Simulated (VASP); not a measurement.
# Ga2PN (Cm) in VASP: notebook, part 2 of 3

VASP 6.6.1. The steps go on from the part before.

### Step 3. Band structure, LDA

This run uses another cell than the first one, of 14.26 Å³/atom, 0.901 times its volume.

File POSCAR:

```
Ga2PN                                   
1.0
   -2.3781028912     -4.8545298515     -2.4186433594
   -4.8357610523      2.4507425313      2.4507451299
   -0.0002495321      4.8725104647     -4.8730093837
  Ga              N               P             
     8     4     4
Direct
     0.5210708091633618    0.2255595769727468    0.8802338592828010
     0.5210708091633618    0.2255595769727468    0.3802338592828011
     0.0401774796773347    0.0376826653976213    0.5101585635886241
     0.0401774796773347    0.0376826653976213    0.0101585635886242
     0.4774325316235792    0.7877694777884996    0.6192446444364235
     0.9587346798434064    0.4541925790449139    0.7396572787870602
     0.4774325316235792    0.7877694777884996    0.1192446444364235
     0.9587346798434064    0.4541925790449139    0.2396572787870602
     0.8668831418018856    0.2924686694845123    0.9667085453866237
     0.8668831418018856    0.2924686694845123    0.4667085453866234
     0.3904548493408230    0.0841813955860475    0.5976250942346482
     0.3904548493408230    0.0841813955860475    0.0976250942346480
     0.8817751038545749    0.8170606985232960    0.7206175070666697
     0.3634714046950343    0.5510849372023628    0.8407545072171498
     0.8817751038545749    0.8170606985232960    0.2206175070666696
     0.3634714046950343    0.5510849372023628    0.3407545072171501
```

File INCAR.step1:

```
SYSTEM = Ga2PN
PREC     = Accurate       ! precision mode
ENCUT    = 300            ! plane-wave cutoff, eV
EDIFF    = 1E-7           ! SCF threshold, eV
ISMEAR   = 0              ! smearing method
SIGMA    = 0.02           ! smearing width, eV
LREAL    = .False.        ! projectors in reciprocal space
LASPH    = .True.         ! aspherical terms in the spheres
NELM     = 80             ! most SCF steps
ALGO     = Normal         ! electronic algorithm
ISIF     = 2              ! what is computed and relaxed
LWAVE    = .False.        ! write WAVECAR
LCHARG   = .True.         ! write CHGCAR
GGA      = CA             ! functional
NBANDS   = 86             ! bands
KPAR     = 4
```

File KPOINTS.step1:

```
Automatic mesh
0
Gamma
  3 2 2
  0 0 0
```

File INCAR.step2:

```
SYSTEM = Ga2PN
PREC     = Accurate       ! precision mode
ENCUT    = 300            ! plane-wave cutoff, eV
EDIFF    = 1E-7           ! SCF threshold, eV
ISMEAR   = 0              ! smearing method
SIGMA    = 0.05           ! smearing width, eV
LREAL    = .False.        ! projectors in reciprocal space
LASPH    = .True.         ! aspherical terms in the spheres
NELM     = 80             ! most SCF steps
ALGO     = Normal         ! electronic algorithm
ISIF     = 2              ! what is computed and relaxed
LWAVE    = .False.        ! write WAVECAR
LCHARG   = .False.        ! write CHGCAR
GGA      = CA             ! functional
NBANDS   = 86             ! bands
ICHARG   = 11             ! starting density
KPAR     = 4
```

File KPOINTS.step2:

```
path XGY,LGZ,NGM,RG
10
line-mode
reciprocal
 0.0000000000  0.0000000000 -0.5000000000  X
 0.0000000000  0.0000000000  0.0000000000  G

 0.0000000000  0.0000000000  0.0000000000  G
 0.0000000000  0.5000000000  0.0000000000  Y

 0.0000000000  0.5000000000 -0.5000000000  L
 0.0000000000  0.0000000000  0.0000000000  G

 0.0000000000  0.0000000000  0.0000000000  G
 0.5000000000 -0.5000000000  0.0000000000  Z

 0.5000000000 -0.5000000000 -0.5000000000  N
 0.0000000000  0.0000000000  0.0000000000  G

 0.0000000000  0.0000000000  0.0000000000  G
 0.5000000000  0.0000000000  0.0000000000  M

 0.5000000000  0.0000000000 -0.5000000000  R
 0.0000000000  0.0000000000  0.0000000000  G
```

Potentials or basis: VASP PAW LDA potentials, release 64 (Ga_d, N, P).

Command:

```console
> cat potpaw_LDA.64/Ga_d/POTCAR potpaw_LDA.64/N/POTCAR potpaw_LDA.64/P/POTCAR > POTCAR
> cp INCAR.step1 INCAR
> cp KPOINTS.step1 KPOINTS
> mpirun -np 8 vasp_std > vasp.out
> cp INCAR.step2 INCAR
> cp KPOINTS.step2 KPOINTS
> mpirun -np 8 vasp_std > vasp.out
```

OUTCAR:

```text
SYSTEM = Ga2PN
   PREC = Accurate
   ENCUT = 300
   EDIFF = 1E-7
   ISMEAR = 0
   LREAL = .False.
   LASPH = .True.
   NELM = 80
   ISIF = 2
   GGA = CA
   ICHARG = 11

 ion  position               nearest neighbor table
   1  0.521  0.226  0.880-   9 1.92  11 2.00  12 2.00  14 2.28
   2  0.521  0.226  0.380-  10 1.92  12 2.00  11 2.00  16 2.28
   3  0.040  0.038  0.510-  11 1.95  10 1.95  15 2.25  13 2.25
   4  0.040  0.038  0.010-  12 1.95   9 1.95  13 2.25  15 2.25
   5  0.477  0.788  0.619-  11 1.92  14 2.24  16 2.24  13 2.26
   6  0.959  0.454  0.740-  10 1.99   9 1.99  14 2.26  13 2.28
[... 8 lines left out ...]
  15  0.882  0.817  0.221-   3 2.25   4 2.25   7 2.26   8 2.28
  16  0.363  0.551  0.341-   7 2.24   5 2.24   8 2.26   2 2.28
[... 11 lines left out ...]
 A1 = (   2.4576581611,  -7.3052723828,  -4.8693884893)
 A2 = (  -2.3781028912,  -4.8545298515,  -2.4186433594)
 A3 = (   9.6712725725,  -0.0289745979,  -9.7744996435)

Analysis of symmetry for initial positions (statically):
=====================================================================
 Subroutine PRICEL returns following result:

  LATTYP: Found a triclinic cell.
 ALAT       =     3.4455615923
[... 212 lines left out ...]
      2     -10.1773      2.00000
      3      -9.9310      2.00000
      4      -9.9310      2.00000
      5      -8.7599      2.00000
      6      -8.7599      2.00000
[... 2077 lines left out ...]
     83      11.5255      0.00000
     84      11.6205      0.00000

 [... further k-points ...]

 [bands above 84 left out]

------------------------ aborting loop because EDIFF is reached ----------------------------------------

  FORCE on cell =-STRESS in cart. coord.  units (eV):
  Direction    XX          YY          ZZ          XY          YZ          ZX
  --------------------------------------------------------------------------------------
  -------------------------------------------------------------------------------------
  Total       -5.1245064     -4.5795255      0.9022734      0.1184812     -6.2906818     -1.4288339
  in kB      -35.9813592    -32.1548140      6.3352486      0.8319073    -44.1695769    -10.0324558
  external PRESSURE =     -20.6003082 kB  Pullay stress =       0.0000000 kB

 VOLUME and BASIS-vectors are now :
 -----------------------------------------------------------------------------
  energy-cutoff  :      300.00
  volume of cell :      228.18
      direct lattice vectors                 reciprocal lattice vectors
    -2.378102891 -4.854529851 -2.418643359    -0.104668950 -0.103273356 -0.103257422
    -4.835761052  2.450742531  2.450745130    -0.155317836  0.050783217  0.050785971
    -0.000249532  4.872510465 -4.873009384    -0.026161979  0.076798157 -0.128420366

 POSITION                                       TOTAL-FORCE (eV/Angst)
 -----------------------------------------------------------------------------------
     -2.33013      2.31218     -4.99688        -0.054522     -0.166798     -0.033903
     -2.33001     -0.12407     -2.56038        -0.054522     -0.166798     -0.033903
     -0.27790      2.38306     -2.49083        -0.220579     -0.096966     -0.039754
     -0.27777     -0.05319     -0.05433        -0.220579     -0.096966     -0.039754
     -4.94500      2.63019     -2.24170        -0.152115      0.006371      0.035073
     -4.47652      0.06289     -4.81008         0.000114     -0.061487     -0.020735
[... 8 lines left out ...]
     -6.04812     -1.20324     -1.20536         0.107034      0.013268     -0.000117
     -3.52937      1.24641     -1.18904         0.123788      0.043300     -0.007476
 -----------------------------------------------------------------------------------
    total drift:                                0.091739      0.003838     -0.011989

  FREE ENERGIE OF THE ION-ELECTRON SYSTEM (eV)
  ---------------------------------------------------
  free  energy   TOTEN  =       -93.7471563605 eV

  energy  without entropy=      -93.7471563605  energy(sigma->0) =      -93.74715636
```

OUTCAR.step1:

```text
SYSTEM = Ga2PN
   PREC = Accurate
   ENCUT = 300
   EDIFF = 1E-7
   ISMEAR = 0
   LREAL = .False.
[... 968 lines left out ...]
     -4.47652      0.06289     -4.81008        -0.001995     -0.002886     -0.003727
[... 8 lines left out ...]
     -6.04812     -1.20324     -1.20536         0.000899      0.004398      0.004358
     -3.52937      1.24641     -1.18904         0.006194     -0.001542     -0.001548
 -----------------------------------------------------------------------------------
    total drift:                                0.004262     -0.003964     -0.001450

  FREE ENERGIE OF THE ION-ELECTRON SYSTEM (eV)
  ---------------------------------------------------
  free  energy   TOTEN  =       -94.3023137774 eV

  energy  without entropy=      -94.3023137774  energy(sigma->0) =      -94.30231378
```

It took 86 s on 8 MPI ranks of Intel Xeon Platinum 8488C (Sapphire Rapids), shared host; peak memory 0.32 GiB.

The run converged, but a check on its numbers failed (symmetry, net force, bounds or a known fault of this set-up), so they aren't taken as properties of the crystal.

Caveat: the k mesh is coarse (spacing up to 0.54 Å⁻¹), so the values aren't converged; the cutoff lies under the usual one of these potentials, so the numbers hold a large basis-set error; the log is that of the step along the path at fixed density, whose energy, stress, charges and moments have no meaning.

### Step 4. Band structure, PBEsol

This run uses another cell than the first one, of 15.25 Å³/atom, 0.963 times its volume.

File POSCAR:

```
Ga2PN                                   
1.0
   -2.4353498985     -4.9553472599     -2.4715887148
   -4.9670435342      2.5077907911      2.5078341737
    0.0000535444      4.9674404877     -4.9674166172
  Ga              N               P             
     8     4     4
Direct
     0.5214691230660266    0.2244399703825509    0.8803776416981470
     0.5214691230660266    0.2244399703825509    0.3803776416981468
     0.0389048916375004    0.0381002681406091    0.5097192020425366
     0.0389048916375004    0.0381002681406091    0.0097192020425367
     0.4772555496093687    0.7871788735832705    0.6192980498333168
     0.9604977286229931    0.4561031434939292    0.7401442004467167
     0.4772555496093687    0.7871788735832705    0.1192980498333167
     0.9604977286229931    0.4561031434939292    0.2401442004467168
     0.8669653025590026    0.2937040979008693    0.9667565948293857
     0.8669653025590026    0.2937040979008693    0.4667565948293854
     0.3891009773722200    0.0809420051906748    0.5972763133697419
     0.3891009773722200    0.0809420051906748    0.0972763133697418
     0.8813747446279607    0.8186407243111907    0.7203342850428975
     0.3644316825049276    0.5508909169969050    0.8410937127372585
     0.8813747446279607    0.8186407243111907    0.2203342850428973
     0.3644316825049276    0.5508909169969050    0.3410937127372584
```

File INCAR.step1:

```
SYSTEM = Ga2PN
  ALGO = Normal
  EDIFF = 1E-6
  ENCUT = 520
  GGA = PS
  ISIF = 2
  ISMEAR = 0
  KPAR = 8
  LASPH = .True.
  LCHARG = .True.
  LREAL = .False.
  LWAVE = .False.
  NELM = 80
  PREC = Accurate
  SIGMA = 0.02
```

File KPOINTS.step1:

```
k-points
0
Gamma
  5 4 4
  0 0 0
```

File INCAR.step2:

```
SYSTEM = Ga2PN
  ALGO = Normal
  EDIFF = 1E-6
  ENCUT = 520
  GGA = PS
  ICHARG = 11
  ISIF = 2
  ISMEAR = 0
  KPAR = 8
  LASPH = .True.
  LCHARG = .False.
  LREAL = .False.
  LWAVE = .False.
  NELM = 80
  PREC = Accurate
  SIGMA = 0.05
```

Changes to KPOINTS.step2 since step 3:

```diff
@@ -1,3 +1,3 @@
 path XGY,LGZ,NGM,RG
-10
+20
 line-mode
```

Potentials or basis: VASP PAW PBE potentials, release 64 (Ga_d, N, P).

Command:

```console
> cat potpaw_PBE.64/Ga_d/POTCAR potpaw_PBE.64/N/POTCAR potpaw_PBE.64/P/POTCAR > POTCAR
> cp INCAR.step1 INCAR
> cp KPOINTS.step1 KPOINTS
> mpirun -np 8 vasp_std > vasp.out
> cp INCAR.step2 INCAR
> cp KPOINTS.step2 KPOINTS
> mpirun -np 8 vasp_std > vasp.out
```

It took 4.7 min on 8 MPI ranks of Intel Xeon 6975P-C (Granite Rapids), shared host; peak memory 1.8 GiB.

Results (log left out):

```
Band gap on the k mesh  : 0.22 eV
Band gap along the path : 0.26 eV
```

Levels at the corners of the path, in eV from the valence-band top:
```
point  band 68  band 69  band 70  band 71  band 72  band 73  band 74  band 75  band 76  band 77
    X    -2.37    -1.85    -1.85    -1.11    -1.11     2.10     2.10     2.63     2.63     3.50
    Γ    -1.71    -0.93    -0.89    -0.77    -0.03     0.26     1.16     2.86     3.28     3.31
    Γ    -1.71    -0.93    -0.89    -0.77    -0.03     0.26     1.16     2.86     3.28     3.31
    Y    -1.81    -1.49    -1.21    -0.93    -0.45     1.20     1.52     2.19     2.33     2.40
    L    -2.36    -1.75    -1.75    -1.20    -1.20     2.51     2.51     2.73     2.73     3.45
    Γ    -1.71    -0.93    -0.89    -0.77    -0.03     0.26     1.16     2.86     3.28     3.31
    Γ    -1.71    -0.93    -0.89    -0.77    -0.03     0.26     1.16     2.86     3.28     3.31
    Z    -2.17    -1.81    -1.49    -1.11     0.00     1.20     1.52     1.82     2.01     2.40
    N    -2.40    -2.05    -2.05    -1.68    -1.68     2.50     2.50     2.74     2.74     3.12
    Γ    -1.71    -0.93    -0.89    -0.77    -0.03     0.26     1.16     2.86     3.28     3.31
    Γ    -1.71    -0.93    -0.89    -0.77    -0.03     0.26     1.16     2.86     3.28     3.31
    M    -1.71    -1.55    -1.24    -0.73     0.00     0.48     0.79     2.53     2.86     3.09
    R    -2.18    -1.90    -1.90    -1.68    -1.68     2.00     2.00     2.33     2.33     3.53
    Γ    -1.71    -0.93    -0.89    -0.77    -0.03     0.26     1.16     2.86     3.28     3.31
```

Caveat: the log is that of the step along the path at fixed density, whose energy, stress, charges and moments have no meaning; the PAW data sets were made with another functional, which shifts forces and pressure a little. PBEsol gaps usually lie below the measured ones, often by a third to a half.

(Continued in part 3 of 3.)
